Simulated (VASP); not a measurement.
Computed with PBE GGA, VASP's PBE PAW potentials (set 64) (plane waves; VASP).

Input for VASP

### POSCAR
```
RuAl(110) slab
1
    3.0038679033     0.0000000000     0.0000000000
    0.0000000000     4.2481111789     0.0000000000
    0.0000000000     0.0000000000    25.6898478614
Al Ru
5 5
Direct
  0.5000000000   0.0000000000   0.3346390000
  0.5000000000   0.5000000000   0.4173190000
  0.5000000000   0.0000000000   0.5000000000
  0.5000000000   0.5000000000   0.5826810000
  0.5000000000   0.0000000000   0.6653610000
  0.0000000000   0.5000000000   0.3346390000
  0.0000000000   0.0000000000   0.4173190000
  0.0000000000   0.5000000000   0.5000000000
  0.0000000000   0.0000000000   0.5826810000
  0.0000000000   0.5000000000   0.6653610000
```

### INCAR
```
SYSTEM  =  RuAl(110) slab
PREC  =  Normal; ENCUT  =  400; LREAL  =  .FALSE.
LASPH  =  .TRUE.
EDIFF  =  1E-5; NELM  =  100; NELMIN  =  4
ALGO  =  Normal; LMAXMIX  =  4
ISMEAR  =  1; SIGMA  =  0.1
GGA  =  PE
IBRION  =  2; NSW  =  50; ISIF  =  2
EDIFFG  =  -0.03
LWAVE  =  .TRUE.; LCHARG  =  .FALSE.
DIPOL  =  0.5 0.5 0.5
LDIPOL  =  .TRUE.; IDIPOL  =  3
```

### KPOINTS
```
Automatic mesh
0
Gamma
9 7 1
0 0 0
```

POTCAR, in this order: Al Ru_pv (PBE.64 set). Program: vasp_std.

### Question
What will the output report for the number of irreducible k-points (NKPTS), largest plane-wave count, number of space-group operations, FFT grid (NGX, NGY, NGZ)?

### Answer

```
Item                                            Value
--------------------------------------  -------------
number of irreducible k-points (NKPTS)             20
largest plane-wave count                         6016
number of space-group operations                    8
FFT grid (NGX, NGY, NGZ)                16 × 24 × 126
```

The cell is a thin slab with vacuum, built from RuAl (CsCl type): (110) face.
